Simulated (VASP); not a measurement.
CsPbBr3 (cubic perovskite): the LDA gap over mesh and path against the volume, with the cell scaled uniformly; LDA's own equilibrium is at 38.601 Å³/atom. VASP (PAW), 400 eV cut-off, 5×5×5 Γ-centred mesh, Gaussian smearing of 0.050 eV, potentials Cs_sv Pb_d Br. Spin–orbit coupling is left out; it would lower these gaps strongly, as the conduction band edge is of Pb 6p character.  Fit the value as a straight line in ln V.

```tsv
V (Å³/atom)	LDA gap over mesh and path (eV)
35.127	0.675
36.285	0.854
37.443	1.015
38.601	1.160
39.759	1.292
40.917	1.409
```

**Question.** Fit the rows as the text says and predict the value at 33.969.

**Answer.** The slope against ln V is 4.81 eV, the volume deformation potential of this gap. The line misses the rows by up to 0.018 and gives 0.532 at 33.969. The run gave 0.477, -0.055 from the line, so the form doesn't hold that far.

Left out are failed runs and those whose mesh is unfit for this quantity.

The compound is CsPbBr3 in the cubic perovskite structure, the ideal cubic form; the compound distorts at low or room temperature.
